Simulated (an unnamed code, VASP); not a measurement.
# BiH3: VASP beside the unnamed code

Wanted: the spread between two codes on one cell, functional and k mesh. The cell is generated by rule, not measured, and may not be a known phase. The cell is taken from a series of runs on this material, whose earlier steps may have relaxed, scaled, displaced or heated it; both programs get it as it stands.

Method: plane waves, with VASP 6.6.1 beside it; LDA, in the unnamed code.

The structure was built from a prototype and need not be the compound's stable phase.

## 1. The structure

It takes space group Pm-3m (No. 221, cubic). The conventional cell has a = 4.134 Å, b = 4.134 Å, c = 4.134 Å, α = 90.00°, β = 90.00°, γ = 90.00°. Nearest to Bi lie 6 H at 2.07 Å. H has 2 Bi at 2.07 Å nearest. Farther neighbours are not listed.

Coordinates:

```cif
data_structure
_symmetry_space_group_name_H-M 'P 1'
_symmetry_Int_Tables_number 1
_cell_length_a 4.1336
_cell_length_b 4.1336
_cell_length_c 4.1336
_cell_angle_alpha 90.000
_cell_angle_beta 90.000
_cell_angle_gamma 90.000
_cell_volume 70.63
loop_
_atom_site_label
_atom_site_type_symbol
_atom_site_fract_x
_atom_site_fract_y
_atom_site_fract_z
_atom_site_occupancy
Bi1 Bi 0.00000 0.00000 0.00000 1
H2 H 0.50000 0.00000 0.00000 1
H3 H 0.00000 0.50000 0.00000 1
H4 H 0.00000 0.00000 0.50000 1
```

## 2. VASP: relaxation of cell and atoms, LDA

The relaxed volume is the usual yardstick between codes: in a stiff, nearly cubic crystal its relative difference is about their pressure difference at one cell divided by the bulk modulus.

Lines of VASP's logs that name or quote its potential files are left out.

INCAR reads:

```
SYSTEM = BiH3
ALGO = Normal
EDIFF = 1E-6
EDIFFG = -0.003
ENCUT = 600
IBRION = 2
ISIF = 3
ISMEAR = 0
LASPH = .True.
LCHARG = .False.
LREAL = .False.
LWAVE = .False.
NELM = 100
NSW = 100
PREC = Accurate
SIGMA = 0.1
```

POSCAR reads:

```
BiH3
1.0
    4.1336277632      0.0000000000      0.0000000000
    0.0000000000      4.1336277632      0.0000000000
    0.0000000000      0.0000000000      4.1336277632
Bi H
1 3
Direct
    0.0000000000      0.0000000000      0.0000000000
    0.5000000000      0.0000000000      0.0000000000
    0.0000000000      0.5000000000      0.0000000000
    0.0000000000      0.0000000000      0.5000000000
```

KPOINTS reads:

```
k-points
0
Gamma
  8 8 8
  0 0 0
```

PAW data sets: Bi_d and H (LDA family, release 64).

Command:

```
$ mpirun -np 1 vasp_std > vasp.out
```

Numbers of over 12 decimals in the logs are rounded to 6 here.

What it wrote:

```text
[banner, memory and clock lines left out]
POSCAR found type information on POSCAR BiH
 POSCAR found :  2 types and       4 ions
 LDA part: xc-table for (Slater(with rela. corr.)+CA(PZ))
 , standard interpolation
 POSCAR, INCAR and KPOINTS ok, starting setup
 FFT: planning ... GRIDC
 FFT: planning ... GRID_SOFT
 FFT: planning ... GRID
 WAVECAR not read
 entering main loop
N       E                     dE             d eps       ncg     rms          rms(c)
DAV:   1     0.128369771359E+03    0.12837E+03   -0.97285E+03   910   0.146E+03
DAV:   2    -0.450483277010E+01   -0.13287E+03   -0.12970E+03   960   0.344E+02
DAV:   3    -0.134650156441E+02   -0.89602E+01   -0.89356E+01  1165   0.104E+02
DAV:   4    -0.136748639394E+02   -0.20985E+00   -0.20932E+00  1018   0.185E+01
DAV:   5    -0.136838680831E+02   -0.90041E-02   -0.90039E-02  1269   0.339E+00    0.429E+00
DAV:   6    -0.131688287982E+02    0.51504E+00   -0.44944E-01  1146   0.605E+00    0.195E+00
DAV:   7    -0.130414998600E+02    0.12733E+00   -0.36730E-01  1040   0.395E+00    0.341E-01
DAV:   8    -0.130402900970E+02    0.12098E-02   -0.37014E-02  1085   0.260E+00    0.132E-01
DAV:   9    -0.130397341901E+02    0.55591E-03   -0.39621E-03  1203   0.915E-01    0.666E-02
DAV:  10    -0.130397954692E+02   -0.61279E-04   -0.39450E-04   938   0.150E-01    0.183E-02
DAV:  11    -0.130398302447E+02   -0.34776E-04   -0.74406E-05  1040   0.779E-02    0.127E-02
DAV:  12    -0.130398267245E+02    0.35202E-05   -0.97582E-06  1097   0.334E-02    0.387E-03
DAV:  13    -0.130398268549E+02   -0.13045E-06   -0.11046E-06   708   0.649E-03
   1 F= -.13039827E+02 E0= -.13038337E+02  d E =-.130398E+02
[...]
2 F= -.13039913E+02 E0= -.13038419E+02  d E =-.864535E-04
[...]
3 F= -.13039920E+02 E0= -.13038420E+02  d E =-.934540E-04
[...]
4 F= -.13039931E+02 E0= -.13038432E+02  d E =-.104023E-03
       N       E                     dE             d eps       ncg     rms          rms(c)
DAV:   1    -0.130400789429E+02   -0.14812E-03   -0.41707E-03  1120   0.119E+00    0.628E-02
DAV:   2    -0.130399535367E+02    0.12541E-03   -0.23371E-04  1085   0.301E-01    0.259E-02
DAV:   3    -0.130399293714E+02    0.24165E-04   -0.10997E-04  1131   0.185E-01    0.325E-03
DAV:   4    -0.130399294480E+02   -0.76644E-07   -0.46810E-06   984   0.263E-02
   5 F= -.13039929E+02 E0= -.13038433E+02  d E =-.102593E-03
[... lines that VASP prints between these steps are left out, but for these:]
 ZBRENT: interpolating
 ZBRENT: bisectioning
 reached required accuracy - stopping structural energy minimisation
```

OUTCAR, selected parts (step 2):

```text
 ion  position               nearest neighbor table
   1  0.000  0.000  0.000-   2 2.07   3 2.07   4 2.07   4 2.07   3 2.07   2 2.07
   2  0.500  0.000  0.000-   1 2.07   1 2.07
   3  0.000  0.500  0.000-   1 2.07   1 2.07
   4  0.000  0.000  0.500-   1 2.07   1 2.07

----------------------------------------------------------------------------------------

  volume of cell :      70.6308

  direct lattice vectors                    reciprocal lattice vectors
     4.133627763  0.000000000  0.000000000     0.241918251  0.000000000  0.000000000
     0.000000000  4.133627763  0.000000000     0.000000000  0.241918251  0.000000000
     0.000000000  0.000000000  4.133627763     0.000000000  0.000000000  0.241918251

 Following reciprocal coordinates:
            Coordinates               Weight
  0.000000  0.000000  0.000000      1.000000
  0.125000  0.000000  0.000000      6.000000
  0.250000  0.000000  0.000000      6.000000
  0.375000  0.000000  0.000000      6.000000
  0.500000  0.000000  0.000000      3.000000
  0.125000  0.125000  0.000000     12.000000
  0.250000  0.125000  0.000000     24.000000
  0.375000  0.125000  0.000000     24.000000
  0.500000  0.125000  0.000000     12.000000
  0.250000  0.250000  0.000000     12.000000
  0.375000  0.250000  0.000000     24.000000
  0.500000  0.250000  0.000000     12.000000
  0.375000  0.375000  0.000000     12.000000
  0.500000  0.375000  0.000000     12.000000
  0.500000  0.500000  0.000000      3.000000
  0.125000  0.125000  0.125000      8.000000
  0.250000  0.125000  0.125000     24.000000
  0.375000  0.125000  0.125000     24.000000
  0.500000  0.125000  0.125000     12.000000
  0.250000  0.250000  0.125000     24.000000
  0.375000  0.250000  0.125000     48.000000
  0.500000  0.250000  0.125000     24.000000
  0.375000  0.375000  0.125000     24.000000
  0.500000  0.375000  0.125000     24.000000
[...]
7      -2.7290      2.00000
      8      -2.3041      2.00000
      9       1.3661      2.00000
     10       2.1502      0.00000
     11       5.9068      0.00000
     12       6.1266      0.00000
     13       7.5443      0.00000

 k-point    11 :       0.3750    0.2500    0.0000
  band No.  band energies     occupation
      1     -21.3035      2.00000
      2     -21.2618      2.00000
      3     -21.2271      2.00000
      4     -21.2231      2.00000
      5     -21.2204      2.00000
      6      -9.9937      2.00000
      7      -3.6902      2.00000
      8      -2.3780      2.00000
      9       1.4888      2.00000
     10       2.3396      0.00000
     11       5.4214      0.00000
     12       6.5898      0.00000
     13       8.1651      0.00000

 k-point    12 :       0.5000    0.2500    0.0000
  band No.  band energies     occupation
      1     -21.3028      2.00000
      2     -21.2542      2.00000
      3     -21.2282      2.00000
      4     -21.2241      2.00000
      5     -21.2203      2.00000
      6      -9.8720      2.00000
      7      -4.1102      2.00000
      8      -2.3363      2.00000
      9       1.5511      1.99983
     10       2.4239      0.00000
     11       5.1366      0.00000
     12       6.8064      0.00000
     13       7.9356      0.00000

 k-point    13 :       0.3750    0.3750    0.0000
  band No.  band energies     occupation
      1     -21.2968      2.00000
      2     -21.2482      2.00000
      3     -21.2298      2.00000
      4     -21.2229      2.00000
      5     -21.2229      2.00000
      6      -9.7289      2.00000
      7      -3.6395      2.00000
      8      -3.4804      2.00000
      9       1.5822      1.99910
     10       2.5247      0.00000
     11       4.7840      0.00000
     12       7.6392      0.00000
     13       8.1183      0.00000

 [... further k-points ...]

------------------------ aborting loop because EDIFF is reached ----------------------------------------

  FORCE on cell =-STRESS in cart. coord.  units (eV):
  Direction    XX          YY          ZZ          XY          YZ          ZX
  --------------------------------------------------------------------------------------
  augment   131.15907   131.15907   131.15907     0.00000    -0.00000     0.00000
  -------------------------------------------------------------------------------------
  Total       -0.0085612     -0.0085612     -0.0085612     -0.0000000      0.0000000      0.0000000
  in kB       -0.1936389     -0.1936389     -0.1936389     -0.0000000      0.0000000      0.0000000
  external PRESSURE =      -0.1936389 kB  Pullay stress =       0.0000000 kB

 VOLUME and BASIS-vectors are now :
 -----------------------------------------------------------------------------
  energy-cutoff  :      600.00
  volume of cell :       70.84
      direct lattice vectors                 reciprocal lattice vectors
     4.137621880  0.000000000  0.000000000     0.241684723  0.000000000 -0.000000000
    -0.000000000  4.137621880 -0.000000000    -0.000000000  0.241684723  0.000000000
     0.000000000 -0.000000000  4.137621880    -0.000000000  0.000000000  0.241684723

 POSITION                                       TOTAL-FORCE (eV/Angst)
 -----------------------------------------------------------------------------------
      0.00000      0.00000      0.00000         0.000000     -0.000000      0.000000
      2.06881      0.00000      0.00000        -0.000000      0.000000      0.000000
     -0.00000      2.06881     -0.00000        -0.000000      0.000000      0.000000
      0.00000     -0.00000      2.06881        -0.000000      0.000000      0.000000
 -----------------------------------------------------------------------------------
    total drift:                                0.000000     -0.000000     -0.000000

  FREE ENERGIE OF THE ION-ELECTRON SYSTEM (eV)
  ---------------------------------------------------
  free  energy   TOTEN  =       -13.0399294480 eV

  energy  without entropy=      -13.0369369218  energy(sigma->0) =      -13.03843318

 reached required accuracy - stopping structural energy minimisation

[... 11 further parts left out ...]
```

## 3. The unnamed code: relaxation of cell and atoms, LDA

Unnamed-code runs on norm-conserving files, of PseudoDojo where its log says so.

The same cell, functional (in two slightly different forms), mesh and smearing now go to the unnamed code, which takes its cutoff from its data sets.

input.yaml reads:

```yaml
crystal:
  lattice:
    - [4.1336277632, 0.0, 0.0]
    - [0.0, 4.1336277632, 0.0]
    - [0.0, 0.0, 4.1336277632]
  atoms:
    - { symbol: Bi, position: [0.0, 0.0, 0.0] }
    - { symbol: H, position: [0.5, 0.0, 0.0] }
    - { symbol: H, position: [0.0, 0.5, 0.0] }
    - { symbol: H, position: [0.0, 0.0, 0.5] }
kpoints:
  mp_grid: { grid: [8, 8, 8] }
hamiltonian:
  xc: lda
  pseudopotentials: { kind: nc, accuracy: standard }
scf:
  occupations: { method: gaussian, width: 0.1 }
output:
  forces: true
  stress: true
  eigenvalues: true
relax:
  adjacent_minimum: "off"
  f_tol: 0.003
  max_steps: 80
  cell: { stress_tol: 0.03 }
```

Command:

```
$ dft run input.yaml --threads 4 --pin off --max-ram 8192MiB --backend cpu --events-out ev --progress --plain --runs-dir out
```

What it wrote:

```text
Engine: dft, x86_64-unknown-linux-gnu
Pseudopotentials: kind: nc
Pseudopotential: Bi, nc, valence charge 15, recommended cutoff 952.398519 eV (normal), Bi.nc.paw (PseudoDojo's, or run here from an input of PseudoDojo's; its table is named by hamiltonian.pseudopotentials.accuracy)
Pseudopotential: H, nc, valence charge 1, recommended cutoff 1006.821291 eV (normal), H.nc.paw (PseudoDojo's, or run here from an input of PseudoDojo's; its table is named by hamiltonian.pseudopotentials.accuracy)
Functional definition: SPW92
  exchange = slater_x
  correlation = pw_c
Crystal: 4 atoms, lattice volume = 70.631 Å³
Basis set: ecut = 1006.821291 eV, 5137 PW (Γ)
Bands: 13, of which v1, the nominal top of the filled ones, is band 9 counted from 1 (8 counted from 0)
Symmetry: 48 space group operations
Space group: Pm-3m (ITA 221), of the structure as read, at distance tolerance 4.1e-5 Å
k-points: 35 of 512
Non-local potential: Bi, projectors of the file, l = 0: 2, l = 1: 2, l = 2: 2, l = 3: 2
Non-local potential: H, projectors of the file, l = 0: 2, l = 1: 1
Initial density: superposition of atomic densities (chi_scale 0.1, normalization cell, long waves kept (reshape's long-wave potential 0.00 eV rms))
Initial wavefunctions: pseudopotential atomic-orbital guess
Functional: x = slater, c = lda
SCF iter   1: F=—  HF=-2267.933120 eV  |F-HF|=—  |Δ(HF+E_count)|=         —  Δρ=4.95e-2  dr2=1.73e0  ethr=3.10e-3  ⟨swp⟩=5.7  Hψ=2681  notcnv=0
preconditioner: auto → Kerker (q_TF=auto, 2.172 Å⁻¹)  [metal: Δε(μ)=0.025 eV  Ē_g=9.923 eV  σ=0.100 eV  W_gap=0.14  n_scr=18 (ndim 8)  ℏωp=12.5 eV  f_vac=0.090  D(μ)=0.67/eV (n_scr^D=0)]
SCF iter   2: F=—  HF=-2267.481274 eV  |F-HF|=—  |Δ(HF+E_count)|=   4.52e-1  Δρ=2.43e-2  dr2=4.82e-1  ethr=3.10e-3  ⟨swp⟩=2.5  Hψ=891  notcnv=0
SCF iter   3: F=—  HF=-2267.316976 eV  |F-HF|=—  |Δ(HF+E_count)|=   1.64e-1  Δρ=3.71e-3  dr2=2.03e-2  ethr=2.68e-3  ⟨swp⟩=2.9  Hψ=749  notcnv=0
SCF iter   4: F=—  HF=-2267.317365 eV  |F-HF|=—  |Δ(HF+E_count)|=   3.89e-4  Δρ=1.11e-3  dr2=2.80e-3  ethr=1.13e-4  ⟨swp⟩=1.7  Hψ=632  notcnv=0
SCF iter   5: F=—  HF=-2267.318634 eV  |F-HF|=—  |Δ(HF+E_count)|=   1.27e-3  Δρ=4.00e-4  dr2=1.21e-4  ethr=1.56e-5  ⟨swp⟩=2.0  Hψ=562  notcnv=0
SCF iter   6: F=—  HF=-2267.318922 eV  |F-HF|=—  |Δ(HF+E_count)|=   2.88e-4  Δρ=7.32e-5  dr2=3.15e-6  ethr=6.70e-7  ⟨swp⟩=2.1  Hψ=562  notcnv=0
SCF iter   7: F=—  HF=-2267.318889 eV  |F-HF|=—  |Δ(HF+E_count)|=   3.25e-5  Δρ=1.84e-5  dr2=3.41e-7  ethr=1.75e-8  ⟨swp⟩=2.2  Hψ=613  notcnv=0
SCF iter   8: F=-2267.318891 eV  HF=-2267.318891 eV  |F-HF|=1.25e-8  |Δ(HF+E_count)|=   1.31e-6  Δρ=3.37e-6  dr2=7.58e-9  ethr=5.56e-10  ⟨swp⟩=8.3  Hψ=2503  notcnv=0
SCF 1 converged in 8 iterations: F = -2267.318891 eV  dr2 = 7.58e-9
relax step   1: F+E_penalty+E_count = -2267.31889070 eV  Δ(F+E_penalty+E_count) = +0.000e0 eV  max|allowed force component| = 1.146e-29 eV/Å  Δτ_max = 0.0000 Å  P = -0.007 GPa  Ω = 70.631 Å³  (8 SCF iters, dr2 threshold 1.00e-7 eV, accepted)
Initial density: handed on by an earlier stage of this run
Initial wavefunctions: pseudopotential atomic-orbital guess (no wavefunctions were taken with the density)
iter 1 solved again at ethr=1.24e-7 eV; its pass at ethr=3.10e-3 eV (dr2=2.24e-5 eV) is discarded
SCF iter   1: F=—  HF=-2267.318934 eV  |F-HF|=—  |Δ(HF+E_count)|=         —  Δρ=3.45e-6  dr2=7.60e-9  ethr=1.24e-7  ⟨swp⟩=4.7  Hψ=4375  notcnv=0
eigensolver tolerance schedule: the retry pair's looser diagonalisation over-reported the residual by 2945.31 of it (diagonalisation noise at 0.13 of the residual, at the tolerance the schedule requests for it); recorded, not acted on — ethr = c·dr2/N_el stays at c = 1.0e-1
preconditioner: auto → none  [metal: Δε(μ)=0.107 eV  Ē_g=9.711 eV  σ=0.100 eV  W_gap=0.48  n_scr=18 (ndim 8)  ℏωp=12.5 eV  f_vac=0.191  D(μ)=0.60/eV (n_scr^D=0)]
SCF iter   2: F=—  HF=-2267.318891 eV  |F-HF|=—  |Δ(HF+E_count)|=   4.35e-5  Δρ=1.72e-6  dr2=1.99e-9  ethr=4.22e-11  ⟨swp⟩=3.8  Hψ=1090  notcnv=0
SCF iter   3: F=—  HF=-2267.318891 eV  |F-HF|=—  |Δ(HF+E_count)|=   3.75e-9  Δρ=4.52e-7  dr2=9.86e-11  ethr=1.10e-11  ⟨swp⟩=2.5  Hψ=686  notcnv=0
SCF iter   4: F=-2267.318891 eV  HF=-2267.318891 eV  |F-HF|=3.64e-12  |Δ(HF+E_count)|=  3.64e-11  Δρ=1.27e-7  dr2=7.19e-12  ethr=1.00e-12  ⟨swp⟩=9.0  Hψ=2809  notcnv=0
SCF 2 converged in 4 iterations: F = -2267.318891 eV  dr2 = 7.19e-12
relax step   2: F+E_penalty+E_count = -2267.31889070 eV  Δ(F+E_penalty+E_count) = -7.562e-10 eV  max|allowed force component| = 2.735e-29 eV/Å  Δτ_max = 0.0000 Å  P = -0.007 GPa  Ω = 70.631 Å³  stress off target by 6.97e-3 GPa  SCF on the basis re-selected at this cell (its energy is not comparable with the rows above)  (4 SCF iters)
basis re-selected at this cell: Δ(F+E_penalty+E_count) = -7.562e-10 eV, ΔP = -0.000 GPa vs the last step (what re-selecting the basis moved, of the pressure what is left beyond the Pulay correction that the steps carried, after the strain that the cell walked since its last selection, with what the two solves' SCF thresholds leave and, on support functions, any second-order correction that the steps lacked; it is no  [...]
SCF converged after 4 iterations
Free energy (F): -2267.318891 eV
Harris-Foulkes:  -2267.318891 eV  (|F-HF|=3.64e-12)
Internal energy: -2267.315866 eV  (E = F + TS)
E sigma→0 (E₀):  -2267.317378 eV
Entropy (-TS):   -0.003025 eV (-0.756 meV/atom)
Fermi energy:    3.648958 eV
--- Per-component energies (eV) ---
  E_band       = -210.350248
  E_kinetic    = 1105.170958
  E_local      = -1883.037210  (includes V_loc(G=0)·N_el)
  E_nonlocal   = -421.399566
  E_hartree    = 681.684454
  E_xc         = -601.851806
  E_vxc        = -374.453408  (∫ρ·V_xc dr)
  E_ewald      = -1147.882697
  E_smearing   = -0.003025  (= −TS)
  E_closure    = -0.000000  (closes the sum)
  Σ components = -2267.318891   (vs F -2267.318891, Δ=0.00e0)
--- Forces (eV/Å), atoms counted from 1 ---
  atom   1  Bi     0.00000000    -0.00000000     0.00000000
  atom   2  H     -0.00000000    -0.00000000    -0.00000000
  atom   3  H      0.00000000    -0.00000000    -0.00000000
  atom   4  H      0.00000000     0.00000000     0.00000000
  max |Σ_I F_I| component: 4.21e-29 eV/Å
--- Stress (GPa, compression-positive) ---
       -0.006973      -0.000000       0.000000
       -0.000000      -0.006973       0.000000
        0.000000       0.000000      -0.006973
  P = ⅓ Tr σ = -0.0070 GPa (-0.070 kbar)
--- Band table (eV; the first three rows and the last of 35) ---
  k-point 0: bands = [... 5 lower, -9.0563, 1.8937, 1.8937, 3.4985, 3.4985, 3.4985, 4.8541, 10.9277]
  k-point 1: bands = [... 5 lower, -8.9781, 0.7054, 1.9182, 3.5669, 3.5669, 3.7629, 6.1254, 10.4088]
  k-point 2: bands = [... 5 lower, -8.7702, -0.8725, 1.9788, 3.7426, 3.7426, 4.0272, 8.2137, 9.6672]
  k-point 34: bands = [... 5 lower, -6.8999, -1.8529, -1.8529, -1.8529, 7.3503, 7.3503, 7.3503, 9.6078]
--- Relaxed structure (1 steps of the walk, 1 accepted, 1 SCFs on fresh bases) ---
  F+E_penalty+E_count = -2267.31889070 eV   max|allowed force component| = 2.735e-29 eV/Å   (the final SCF, on the basis selected at the relaxed cell)
  cell:  # Å, volume = 70.6308 Å³
    - [4.1336277632, 0.0, 0.0]
    - [0.0, 4.1336277632, 0.0]
    - [0.0, 0.0, 4.1336277632]
  atoms:
    - { symbol: Bi, position: [0.0, 0.0, 0.0] }
    - { symbol: H, position: [0.500000, 0.0, 0.0] }
    - { symbol: H, position: [0.0, 0.500000, 0.0] }
    - { symbol: H, position: [0.0, 0.0, 0.500000] }
```

The job ended after 4.7 s (4 threads of Intel Xeon at 2.70GHz, shared host; peak memory 0.49 GiB).

## 4. Differences

Known differences besides the potentials themselves: the two LDA forms differ slightly; the cutoff is 1006.82 eV in the unnamed code and 600 eV in VASP; VASP's log shows a relativistic correction to its local exchange, the unnamed code's none; the unnamed code adds a Pulay correction to the stress that steers its cell, VASP none. Total energies have different zeros and are not compared.

Both answers:

```tsv
quantity	unnamed code	VASP	difference
volume (Å³)	70.63	70.84	-0.29 %
edge a after relaxation, in the typed setting (Å)	4.134	4.138	-0.10 %
```

## 5. What came out

```yaml
difference_in_volume_relaxation_of_cell_and_atoms_lda: -0.29 %
```

**Reading.** The difference in volume is -0.29 % (relaxation of cell and atoms, LDA), within the 1.2 % picked in this series as the mark of a large difference, as far as the stopping tolerances let one tell. How closely two codes agree says nothing of how well the functional describes the real material.

[Lines on the potential files, build, host, timing and source positions are cut from VASP's logs without a mark.]

[Logs are printed without paths, hosts, clocks, repeated set-up lines and the standing remarks that a program may print on its own settings, such as how far it seeks lower states.]

[Hosts, paths, dates, database ids (printed as entryN), source tags and the programs' standing remarks are cut or masked in the printed files.]

[VASP runs that did not converge can be left out without a line of their own.]
